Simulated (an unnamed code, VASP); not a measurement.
# HfTe2: VASP beside the unnamed code

One calculation is typed for both programs; each brings its own data sets. How far apart do they land? The cell is taken from a series of runs on this material, whose earlier steps may have relaxed, scaled, displaced or heated it; both programs get it as it stands.

Main program and level: unnamed code; plane waves, with VASP 6.6.1 beside it; LDA.

## (1) The structure

The cell holds 3 atoms: 1 Hf and 2 Te. Cell: a = 3.764 Å, b = 3.764 Å, c = 31.000 Å, α = 90.0°, β = 90.0°, γ = 120.0°. Vacuum lies along c.

As a file:

```cif
data_structure
_symmetry_space_group_name_H-M 'P 1'
_symmetry_Int_Tables_number 1
_cell_length_a 3.7639
_cell_length_b 3.7639
_cell_length_c 31.0000
_cell_angle_alpha 90.000
_cell_angle_beta 90.000
_cell_angle_gamma 120.000
_cell_volume 380.34
loop_
_atom_site_label
_atom_site_type_symbol
_atom_site_fract_x
_atom_site_fract_y
_atom_site_fract_z
_atom_site_occupancy
Hf1 Hf 0.33333 0.66667 0.32258 1
Te2 Te 0.66667 0.33333 0.38204 1
Te3 Te 0.66667 0.33333 0.26312 1
```

## (2) the unnamed code: zone-centre phonons, LDA

The unnamed code runs on its PAW soft_1 files.

Second derivatives magnify differences that forces hide, and they need a tight electronic threshold.

Input file input.yaml:

```yaml
crystal:
  lattice:
    - [3.7639016822, 0.0, 0.0]
    - [-1.8819508411, 3.2596344741, 0.0]
    - [0.0, 0.0, 31.0]
  atoms:
    - { symbol: Hf, position: [0.3333333333, 0.6666666667, 0.3225806452] }
    - { symbol: Te, position: [0.6666666667, 0.3333333333, 0.3820446937] }
    - { symbol: Te, position: [0.6666666667, 0.3333333333, 0.2631165966] }
  periodic: [true, true, false]
kpoints:
  mp_grid: { grid: [12, 12, 1] }
hamiltonian:
  xc: lda
  pseudopotentials: { kind: paw, paw: { folder: soft_1 }, xc_functional: pbe }
scf:
  occupations: { method: gaussian, width: 0.02 }
output:
  eigenvalues: true
phonons:
  method: dfpt
```

Launch:

```
> dft run input.yaml --threads 4 --pin off --max-ram 16384MiB --backend cpu --events-out ev --progress --plain --runs-dir out
```

Numbers of over 12 decimals in the logs are rounded to 6 here.

The log of the run:

```text
Warning: crystal.symmetry: narrowed to the stabiliser of the run's FFT grids — unitary ops 12 → 6. A phonons.method: dfpt run fills in the rows of the dynamical matrix that it does not solve by its symmetry operations, which is exact only for operations that map its FFT grids onto themselves: filled in by any other, the frequencies could depend on the order in which like atoms are typed, or, by more than the grids' own error, on where the crystal sits among the grids' points. Excluded: 6 operations. The run can therefore solve more perturbations, solve them on more k-points, or both, and cost more. [rest of the remark cut]
Engine: dft, aarch64-unknown-linux-gnu
Pseudopotentials: kind: paw
Pseudopotential: Hf, paw, valence charge 26, recommended cutoff 420 eV (normal), soft_1/Hf.paw
Pseudopotential: Te, paw, valence charge 16, recommended cutoff 420 eV (normal), soft_1/Te.paw
Functional definition: SPW92
  exchange = slater_x
  correlation = pw_c
Crystal: 3 atoms, lattice volume = 380.337 Å³
Basis set: ecut = 420 eV, 7495 PW (Γ), exchange–correlation on 54×54×432 points (8 copies of the dense FFT grid, shifted against one another)
Bands: 35, of which v1, the nominal top of the filled ones, is band 29 counted from 1 (28 counted from 0)
Symmetry: 12 space group operations
k-points: 43 of 144 (irreducible under 2 space group operations, time reversal used)
Non-local potential: Hf, projectors of the file, l = 0: 3, l = 1: 2, l = 2: 2, l = 3: 3
Non-local potential: Te, projectors of the file, l = 0: 2, l = 1: 2, l = 2: 2, l = 3: 1
PAW form: soft (Blöchl's): semilocal exchange-correlation on the pseudo side does not see the compensation charge
PAW frozen core: Hf, regenerated for the run's functional, and the local potential with it (the file was generated under x = pbe(κ = 0.804, μ = 0.219515), c = pbe(β = 0.066725))
PAW frozen core: Te, regenerated for the run's functional, and the local potential with it (the file was generated under x = pbe(κ = 0.804, μ = 0.219515), c = pbe(β = 0.066725))
PAW one-centre angular grid: Hf, 590 points (default); XC on 64 Gauss nodes
PAW one-centre angular grid: Te, 590 points (default); XC on 64 Gauss nodes
Initial density: superposition of atomic densities (neutral atoms: chi_scale 0, normalization atom)
Initial wavefunctions: pseudopotential atomic-orbital guess
Functional: x = slater, c = lda
iter 1 solved again at ethr=1.90e-3 eV; its pass at ethr=3.10e-3 eV (dr2=1.10e0 eV) is discarded
SCF iter   1: F=—  HF=-29134.200682 eV  |F-HF|=—  |Δ(HF+E_count)|=         —  Δρ=1.39e-2  dr2=1.11e0  ethr=1.90e-3  ⟨swp⟩=1.7  Hψ=11997  notcnv=0
preconditioner: auto → Resta (q_TF=auto, 1.994 Å⁻¹)  ε∞=1.9  [insulator: Δε(μ)=0.237 eV  Ē_g=11.188 eV  σ=0.020 eV  W_gap=1.00  n_scr=48 (ndim 8)  ℏωp=10.4 eV  f_vac=0.749  D(μ)=0.00/eV (n_scr^D=0)  ε∞_Penn≈1.9  vacuum switching on, ρ_ref=9.1e-3 e/Å³]
SCF iter   2: F=—  HF=-29133.873684 eV  |F-HF|=—  |Δ(HF+E_count)|=   3.27e-1  Δρ=6.21e-3  dr2=1.39e-1  ethr=1.90e-3  ⟨swp⟩=3.6  Hψ=2780  notcnv=0  defer=4
SCF iter   3: F=—  HF=-29133.843984 eV  |F-HF|=—  |Δ(HF+E_count)|=   2.97e-2  Δρ=1.57e-3  dr2=6.22e-3  ethr=2.39e-4  ⟨swp⟩=4.4  Hψ=3757  notcnv=0  defer=4
SCF iter   4: F=—  HF=-29133.843265 eV  |F-HF|=—  |Δ(HF+E_count)|=   7.19e-4  Δρ=7.21e-4  dr2=2.55e-3  ethr=1.07e-5  ⟨swp⟩=3.1  Hψ=3661  notcnv=0  defer=16
SCF iter   5: F=—  HF=-29133.842998 eV  |F-HF|=—  |Δ(HF+E_count)|=   2.67e-4  Δρ=4.01e-4  dr2=2.91e-3  ethr=4.39e-6  ⟨swp⟩=3.3  Hψ=3777  notcnv=0  defer=16
SCF iter   6: F=—  HF=-29133.842553 eV  |F-HF|=—  |Δ(HF+E_count)|=   4.45e-4  Δρ=1.17e-4  dr2=8.07e-5  ethr=4.39e-6  ⟨swp⟩=2.4  Hψ=2024  notcnv=0  defer=17
SCF iter   7: F=—  HF=-29133.842529 eV  |F-HF|=—  |Δ(HF+E_count)|=   2.38e-5  Δρ=4.60e-5  dr2=6.46e-6  ethr=1.39e-7  ⟨swp⟩=3.1  Hψ=3335  notcnv=0  defer=17
SCF iter   8: F=—  HF=-29133.842533 eV  |F-HF|=—  |Δ(HF+E_count)|=   3.73e-6  Δρ=1.07e-5  dr2=5.04e-7  ethr=1.11e-8  ⟨swp⟩=3.0  Hψ=3365  notcnv=0  defer=17
SCF iter   9: F=—  HF=-29133.842611 eV  |F-HF|=—  |Δ(HF+E_count)|=   7.79e-5  Δρ=2.51e-6  dr2=2.31e-8  ethr=8.69e-10  ⟨swp⟩=3.1  Hψ=2994  notcnv=0  defer=17
SCF iter  10: F=—  HF=-29133.842611 eV  |F-HF|=—  |Δ(HF+E_count)|=   1.04e-8  Δρ=6.50e-7  dr2=1.30e-9  ethr=3.98e-11  ⟨swp⟩=3.3  Hψ=3332  notcnv=0  defer=17
SCF iter  11: F=—  HF=-29133.842611 eV  |F-HF|=—  |Δ(HF+E_count)|=  3.09e-10  Δρ=1.53e-7  dr2=7.25e-11  ethr=2.24e-12  ⟨swp⟩=3.0  Hψ=3153  notcnv=0  defer=17
SCF iter  12: F=-29133.842611 eV  HF=-29133.842611 eV  |F-HF|=1.31e-10  |Δ(HF+E_count)|=  1.35e-10  Δρ=2.40e-8  dr2=2.22e-12  ethr=1.00e-12  ⟨swp⟩=14.5  Hψ=10932  notcnv=0
SCF 1 converged in 12 iterations: F = -29133.842611 eV  dr2 = 2.22e-12
  greatest PAW one-centre occupation: 0.999 electrons in one spin orbital (limit 2), on the Te atom at site 2 (counted from 0), in its partial waves of l = 2
DFPT response loops at Γ: preconditioner auto → none (partly filled bands, converged f_vac=0.754); β = 0.50; Broyden in place of MSR1
SCF converged after 12 iterations
Free energy (F): -29133.842611 eV
Harris-Foulkes:  -29133.842611 eV  (|F-HF|=1.31e-10)
Internal energy: -29133.842108 eV  (E = F + TS)
E sigma→0 (E₀):  -29133.842359 eV
Entropy (-TS):   -0.000503 eV (-0.168 meV/atom)
Fermi energy:    -5.414979 eV
--- Per-component energies (eV) ---
  E_band       = -1579.431099
  E_kinetic    = 757.322072
  E_local      = -161061.513000  (includes V_loc(G=0)·N_el)
  E_nonlocal   = 218.109302
  E_hartree    = 79916.965731
  E_xc         = -508.081132
  E_vxc        = -459.868677  (∫ρ·V_xc dr)
  E_paw        = -16494.493876  (= ΣΔE_a)
  E_vpaw       = -867.412316  (= ΣTr[D̂ρ^β])
  E_aug_tail   = 0.000260  (compensation charges beyond the density's cutoff)
  E_ewald      = 68034.034163
  E_core_change = 3.814372  (= ΣΔE_core)
  E_smearing   = -0.000503  (= −TS)
  E_closure    = 0.000000  (closes the sum)
  Σ components = -29133.842611   (vs F -29133.842611, Δ=0.00e0)
--- Band table (eV; the first three rows and the last of 43) ---
  k-point 0: bands = [... 25 lower, -6.3915, -6.3915, -5.4033, -5.4033, -4.3393, -1.9518 (-1.9517°), -1.9518 (-1.9517°), -1.8040, ... 2 higher]
  k-point 1: bands = [... 25 lower, -6.6926, -6.3374, -5.5703, -5.5647, -4.3760, -2.1804, -2.1108, -1.9116, ... 2 higher]
  k-point 2: bands = [... 25 lower, -6.9970, -6.1949, -5.9621, -5.9368, -4.5685, -2.5729, -2.1882, -2.1330, ... 2 higher]
  k-point 42: bands = [... 25 lower, -8.2555, -7.6176, -7.5718, -6.2677, -4.6952, -2.5177, -1.9705, -1.7713, ... 2 higher]
  ° read free of the cell's end (the report's vacuum.weakly_bound_levels)
--- Phonons (Γ-DFPT): 6 representative perturbations + reference, on 43 of 144 k-points (Σ response iterations 28) ---
  ASR residual: 2.855e-4 → 0.000e0 eV/Å²; symmetrization residual: 2.740e-5 eV/Å²
  The last average, over the group as it would stand without the narrowing to the FFT grids, took up to 1.395e-4 eV/Å² of the zone centre's force constants
  ASR residual per site (eV/Å²): 2.86e-4 2.61e-4 1.90e-4
  Γ frequencies (cm⁻¹): 0.00 0.00 0.00 14.55 14.55 63.40 63.40 154.23 183.23
  non-analytic LO–TO correction: not included (Born effective charges unavailable; polar crystals: no LO–TO splitting at Γ)
```

Elapsed: 1.9 min, on 4 threads of Arm Neoverse V2, shared host; peak memory 1.9 GiB.

Reading the cycles: dr2 is the Hartree energy of the density residual (eV), the measure of convergence; HF is the Harris–Foulkes estimate of the energy, which meets the free energy F at convergence.

(Continued in part 2 of 2.)

[Lines on the potential files, build, host, timing and source positions are cut from VASP's logs without a mark.]

[Logs are printed without paths, hosts, clocks, repeated set-up lines and the standing remarks that a program may print on its own settings, such as how far it seeks lower states.]

[Hosts, paths, dates, database ids (printed as entryN), source tags and the programs' standing remarks are cut or masked in the printed files.]

[VASP runs that did not converge can be left out without a line of their own.]
